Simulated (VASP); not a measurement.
Output of a VASP run:

### OSZICAR
```
...
DAV:   4    -0.226614112857E+02    0.46171E-06   -0.98143E-07  1457   0.763E-03
   3 F= -.22661411E+02 E0= -.22661203E+02  d E =-.112178E-03
       N       E                     dE             d eps       ncg     rms          rms(c)
DAV:   1    -0.226616990942E+02   -0.28735E-03   -0.10099E-02  2585   0.848E-01    0.759E-02
DAV:   2    -0.226615704030E+02    0.12869E-03   -0.65270E-04  2620   0.192E-01    0.349E-02
DAV:   3    -0.226615403748E+02    0.30028E-04   -0.69158E-05  3418   0.533E-02    0.137E-02
DAV:   4    -0.226615332849E+02    0.70899E-05   -0.24762E-05  2921   0.385E-02    0.988E-03
DAV:   5    -0.226615331667E+02    0.11822E-06   -0.58133E-07  1688   0.689E-03
   4 F= -.22661533E+02 E0= -.22661332E+02  d E =-.121881E-03
       N       E                     dE             d eps       ncg     rms          rms(c)
DAV:   1    -0.226632312991E+02   -0.16980E-02   -0.91029E-02  2585   0.255E+00    0.228E-01
DAV:   2    -0.226620667845E+02    0.11645E-02   -0.59247E-03  2606   0.578E-01    0.105E-01
DAV:   3    -0.226617951791E+02    0.27161E-03   -0.62381E-04  3404   0.160E-01    0.413E-02
DAV:   4    -0.226617317259E+02    0.63453E-04   -0.22711E-04  2914   0.116E-01    0.294E-02
DAV:   5    -0.226617325771E+02   -0.85118E-06   -0.60237E-06  3474   0.205E-02
   5 F= -.22661733E+02 E0= -.22661551E+02  d E =-.321291E-03
       N       E                     dE             d eps       ncg     rms          rms(c)
DAV:   1    -0.226673956041E+02   -0.56639E-02   -0.36315E-01  2585   0.509E+00    0.454E-01
DAV:   2    -0.226627424496E+02    0.46532E-02   -0.23719E-02  2606   0.116E+00    0.211E-01
DAV:   3    -0.226616546518E+02    0.10878E-02   -0.25070E-03  3397   0.318E-01    0.831E-02
DAV:   4    -0.226613965571E+02    0.25809E-03   -0.93859E-04  2921   0.236E-01    0.588E-02
DAV:   5    -0.226614020476E+02   -0.54905E-05   -0.23402E-05  3505   0.406E-02    0.237E-02
DAV:   6    -0.226614007595E+02    0.12881E-05   -0.11680E-05  2991   0.232E-02    0.325E-03
DAV:   7    -0.226614007708E+02   -0.11277E-07   -0.78710E-07  1653   0.639E-03
   6 F= -.22661401E+02 E0= -.22661253E+02  d E =0.105150E-04
       N       E                     dE             d eps       ncg     rms          rms(c)
DAV:   1    -0.226649953682E+02   -0.35946E-02   -0.19826E-01  2578   0.374E+00    0.336E-01
DAV:   2    -0.226624522923E+02    0.25431E-02   -0.12760E-02  2592   0.849E-01    0.154E-01
DAV:   3    -0.226618622329E+02    0.59006E-03   -0.13419E-03  3397   0.236E-01    0.600E-02
DAV:   4    -0.226617327501E+02    0.12948E-03   -0.46212E-04  2928   0.167E-01    0.437E-02
DAV:   5    -0.226617376090E+02   -0.48589E-05   -0.13576E-05  3497   0.309E-02    0.153E-02
DAV:   6    -0.226617379828E+02   -0.37374E-06   -0.51864E-06  2816   0.154E-02
   7 F= -.22661738E+02 E0= -.22661566E+02  d E =-.326697E-03
       N       E                     dE             d eps       ncg     rms          rms(c)
DAV:   1    -0.226624197965E+02   -0.68219E-03   -0.36629E-02  2550   0.136E+00    0.121E-01
DAV:   2    -0.226619776586E+02    0.44214E-03   -0.40294E-03  2891   0.410E-01    0.648E-02
DAV:   3    -0.226619078886E+02    0.69770E-04   -0.21112E-04  3159   0.854E-02    0.300E-02
DAV:   4    -0.226618818921E+02    0.25996E-04   -0.11197E-04  3019   0.618E-02    0.112E-02
DAV:   5    -0.226618816166E+02    0.27555E-06   -0.86441E-06  3159   0.171E-02
   8 F= -.22661882E+02 E0= -.22661705E+02  d E =-.143634E-03
```

### OUTCAR
```
------------------------ aborting loop because EDIFF is reached ----------------------------------------
  FORCE on cell =-STRESS in cart. coord.  units (eV):
  Direction    XX          YY          ZZ          XY          YZ          ZX
  --------------------------------------------------------------------------------------
  Total       -0.0502940     -0.0502940      0.0540278      0.0000000     -0.0000000      0.0000000
  in kB       -1.2337187     -1.2337187      1.3253108      0.0000000     -0.0000001      0.0000000
  external PRESSURE =      -0.3807089 kB  Pullay stress =       0.0000000 kB
  volume of cell :       65.31
      direct lattice vectors                 reciprocal lattice vectors
     1.708878079  0.986620922  6.456508645     0.292589627  0.168926697  0.051627498
    -1.708878079  0.986620922  6.456508645    -0.292589627  0.168926697  0.051627498
     0.000000000 -1.973242792  6.456508641     0.000000000 -0.337853394  0.051627473
  FREE ENERGIE OF THE ION-ELECTRON SYSTEM (eV)
  ---------------------------------------------------
  free  energy   TOTEN  =       -22.6618816166 eV

  energy  without entropy=      -22.6613511069  energy(sigma->0) =      -22.66170478

 reached required accuracy - stopping structural energy minimisation
```
(Selected blocks of OUTCAR.)

### POSCAR
```
TaSe2
1
    1.7061443897     0.9850426281     6.4286209430
   -1.7061443897     0.9850426281     6.4286209430
    0.0000000000    -1.9700861978     6.4286209384
Ta Se
1 2
Direct
  0.0000000000   0.0000000000   0.0000000000
  0.2463432081   0.2463432081   0.2463432081
  0.7536567919   0.7536567919   0.7536567919
```

### Question
Reconstruct the remaining input files.

### Answer
This is not unique; one that fits is the input of the run itself, PBEsol GGA, plane waves, VASP's PBE PAW potentials (set 64).

### KPOINTS
```
Automatic mesh
0
Gamma
9 9 9
0 0 0
```

### INCAR
```
EDIFFG  =  -0.02
LMAXMIX  =  6
LREAL  =  F   # projection in real space or not
NSW  =  60   # most ionic steps
LASPH  =  T
SIGMA  =  0.1
NELM  =  100   # most electronic steps
ALGO  =  Normal   # blocked Davidson
SYSTEM  =  TaSe2
LCHARG  =  F
GGA  =  PS
LWAVE  =  F
ISMEAR  =  1   # Methfessel-Paxton
IBRION  =  2
ENCUT  =  400   # plane-wave cut-off (eV)
EDIFF  =  1E-6
PREC  =  Accurate
ISIF  =  3   # ions, shape and volume
```

POTCAR, in this order: Ta_pv Se (PBE.64 set). Program: vasp_std.

The structure comes from a computed database's TaSe2 entry (R-3m); how it stands against other phases isn't given here. This run relaxes it. Symmetry was kept, so distortions that lower it aren't found. The start is the result of an earlier pass. The electron count is odd and the run is not spin-polarised, which forces a metal.
